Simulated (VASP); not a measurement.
Calculation: B3LYP hybrid, VASP's PBE PAW potentials (set 64) (plane waves; VASP 6.6.1).

The input files of a VASP run:

### INCAR
```
AEXX=0.2
AGGAC=0.81
AGGAX=0.72
ALDAC=0.19
ALGO=Normal
EDIFF=1E-6
ENCUT=400
GGA=B3
HFRCUT=-1
ISIF=2
ISMEAR=0
ISYM=3
LASPH=.TRUE.
LCHARG=.FALSE.
LHFCALC=.TRUE.
LREAL=.FALSE.
LWAVE=.FALSE.
NELM=100
PREC=Accurate
PRECFOCK=Fast
SIGMA=0.01
SYSTEM=KF
```

File POSCAR:
```
KF
1
    0.0000000000     2.5893820000     2.5893820000
    2.5893820000     0.0000000000     2.5893820000
    2.5893820000     2.5893820000     0.0000000000
K F
1 1
Direct
  0.0000000000   0.0000000000   0.0000000000
  0.5000000000   0.5000000000   0.5000000000
```

**KPOINTS**
```
K-points
0
G
  9 9 9
```

POTCAR, in this order: K_sv F (PBE.64 set). Program: vasp_std.

Gaps are read on the run's mesh, which can miss a band edge.

### Question
Predict the energy per atom (σ→0), band gap (on the k-mesh).

### Answer

The energy per atom (σ→0) is -478.5 kJ/mol of atoms and the band gap (on the k-mesh) is 8.97 eV.

**OSZICAR**
```
...
DAV:  11    -0.991904165622E+01    0.10713E-02   -0.56873E-04  1144   0.244E-01    0.328E-01
DAV:  12    -0.991872556821E+01    0.31609E-03   -0.22201E-04  1152   0.153E-01    0.200E-01
DAV:  13    -0.991862013771E+01    0.10543E-03   -0.72058E-05  1100   0.948E-02    0.117E-01
DAV:  14    -0.991858655540E+01    0.33582E-04   -0.25115E-05  1140   0.556E-02    0.688E-02
DAV:  15    -0.991857629132E+01    0.10264E-04   -0.82154E-06  1136   0.318E-02    0.413E-02
DAV:  16    -0.991857337719E+01    0.29141E-05   -0.28272E-06  1016   0.191E-02    0.249E-02
DAV:  17    -0.991857265242E+01    0.72476E-06   -0.94217E-07   660   0.114E-02
   1 F= -.99185727E+01 E0= -.99185727E+01  d E =-.673874E-14
```

The structure is rock-salt KF from a computed database's entry, with the cell scaled: it is compressed against the equilibrium crystal, which shifts the gap and the energy. How it stands against other phases isn't given here. The cell was not relaxed at this level. The run is one of a series of settings (AEXX = 0.2, AGGAC = 0.81, AGGAX = 0.72, ALDAC = 0.19, GGA = B3, HFRCUT = -1, ISYM = 3, LHFCALC = .TRUE., PRECFOCK = Fast, KPOINTS 9×9×9 Γ-centred mesh against the base run), some of them coarse on purpose.
